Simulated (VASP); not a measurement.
```
CELL_PARAMETERS angstrom
      2.88913     0.00000     0.00000
      0.00000     2.88913     0.00000
      0.00000     0.00000     2.88913
ATOMIC_POSITIONS crystal
  Zn 0.50000 0.50000 0.50000
  Ni 0.00000 0.00000 0.00000
```

These are PBE GGA, VASP's PBE PAW potentials (set 64) (plane waves; VASP) values and carry that method's errors. Numerical set-up: 400 eV cut-off, 15×15×15 Γ-centred mesh, first-order Methfessel-Paxton smearing of 0.10 eV, potentials Zn Ni.

### Question
What does the run give for the energy per atom (σ→0)?

### Answer

```
Item                           Result
---------------------  --------------
energy per atom (σ→0)  -3.530 eV/atom
```

The absolute energy has meaning only against runs of the same code, potentials and settings.

The structure comes from a computed database's ZnNi entry (Pm-3m); how it stands against other phases isn't given here. The cell was not relaxed at this level. The run is one of a series of settings (KPOINTS 15×15×15 Γ-centred mesh against the base run), some of them coarse on purpose. The run is not spin-polarised, so no magnetic state was tried.
